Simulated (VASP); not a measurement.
# SrCoWO6 (a cell with a defect): single point with PBE+U

Crystal: SrCoWO6 (a cell with a defect).

```
W Sr O Co
1.0
     0.00902    3.80572    4.02180
     3.93636   -0.02847    4.05930
     3.90050    3.80736    0.00738
W Sr O Co
1 1 6 1
Direct
  0.99233 0.99929 0.99726
  0.25237 0.24586 0.26012
  0.76505 0.23766 0.24419
  0.24644 0.77501 0.24456
  0.24898 0.75928 0.74924
  0.72535 0.28898 0.72871
  0.23666 0.23185 0.76408
  0.75596 0.75891 0.24746
  0.51470 0.50330 0.47703
```

The cell was built by a generator and needn't be a form met in nature.

- Program: VASP 6.6.1
- Task: single point
- Functional: PBE
- Potentials or basis: VASP PAW PBE potentials, release 64 (W_sv, Sr_sv, O, Co)
- Cutoff: 520 eV
- k mesh: 4 × 4 × 4, shifted
- Occupations: fermi-dirac, width 0.1 eV
- Spin: no spin polarisation
- Hubbard terms: Co d U = 2.41 eV, W d U = 3.0 eV
- Dipole correction: no
- Further INCAR settings: ALGO = Normal; EDIFF = 1e-06; NBANDS = 44

The pressure is -6.3 GPa. The largest force is 2.330 eV/Å and the band gap on the k mesh is none (metal or under the smearing width).

Forces on the atoms (eV/Å):
```
W   -0.549  0.265  0.776
Sr  -0.181 -0.365 -0.022
O    1.740 -0.663 -0.138
O   -0.575  0.803 -0.413
O   -0.478 -0.435 -0.285
O   -0.353  2.270 -0.385
O   -0.100 -0.509  1.238
O   -0.284 -0.419 -0.737
Co   0.778 -0.949 -0.035
```

Stress tensor (GPa, compression positive):
```
-5.78 -0.36 -1.32
-0.36 -4.20  0.41
-1.32  0.41 -8.93
```

Levels at points of the mesh, in eV from the Fermi level:
```
           k point  band 31  band 32  band 33  band 34  band 35  band 36  band 37  band 38  band 39  band 40
(0.12, 0.12, 0.12)    -0.91    -0.83    -0.11     0.00     0.04     0.64     1.24     3.23     3.32     3.49
```

Eigenvalues of the final occupation matrices:
| site | spin | trace | eigenvalues |
| --- | --- | --- | --- |
| site 1 d | 1 | 1.48 | 0.25 0.25 0.26 0.35 0.38 |
| site 1 d | 2 | 1.48 | 0.25 0.25 0.26 0.35 0.38 |
| site 9 d | 1 | 3.57 | 0.34 0.42 0.92 0.93 0.96 |
| site 9 d | 2 | 3.57 | 0.34 0.42 0.92 0.93 0.96 |

Run time: 6.2 min on 1 thread of Intel(R) Xeon(R) Platinum 8559C (Emerald Rapids), with other jobs on the host, peak memory 0.35 GiB.

Caveat: an odd number of electrons without spin polarisation forces a metal; a magnetic or distorted state may lie lower; the run has no spin polarisation; U without spin polarisation on a metal has little footing. The run has no spin-orbit coupling, so splittings on W are missing.
